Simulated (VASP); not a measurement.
VASP runs on W (bcc) share one base input (LDA (Ceperley-Alder, Perdew-Zunger), plane waves, VASP's LDA PAW potentials (set 64)) and change the settings named in each case.

INCAR:
```
SYSTEM = W
PREC = Accurate
ENCUT = 550
EDIFF = 1E-7
NELM = 100
ALGO = Normal
LREAL = .FALSE.
LASPH = .TRUE.
ISMEAR = 1
SIGMA = 0.1
LMAXMIX = 6
LWAVE = .FALSE.
LCHARG = .FALSE.
ISIF = 2
```

KPOINTS:
```
Automatic
0
G
14 14 14
0 0 0
```

**POSCAR**
```
W
2.736640
 -0.5773503274   0.5773503274   0.5773503274
  0.5773503274  -0.5773503274   0.5773503274
  0.5773503274   0.5773503274  -0.5773503274
W
1
Direct
  0.0000000000   0.0000000000   0.0000000000
```

POTCAR, in this order: W_sv (LDA.64 set). Program: vasp_std.

```csv
change,E (eV/atom),P (GPa),electronic steps
base run,-14.0892,-5.63,11
"NBANDS = 8, NEDOS = 601",-14.0878,-5.51,12
"NBANDS = 9, NEDOS = 601",-14.0892,-5.62,11
"NBANDS = 11, NEDOS = 601",-14.0892,-5.63,11
"NBANDS = 15, NEDOS = 601",-14.0892,-5.63,11
"NBANDS = 23, NEDOS = 601",-14.0892,-5.63,11
"NBANDS = 39, NEDOS = 601",-14.0892,-5.63,11
"NBANDS = 71, NEDOS = 601",-14.0892,-5.63,11
"NBANDS = 135, NEDOS = 601",-14.0892,-5.62,11
```

The compound is W in the bcc structure. The cell was not relaxed at this level.
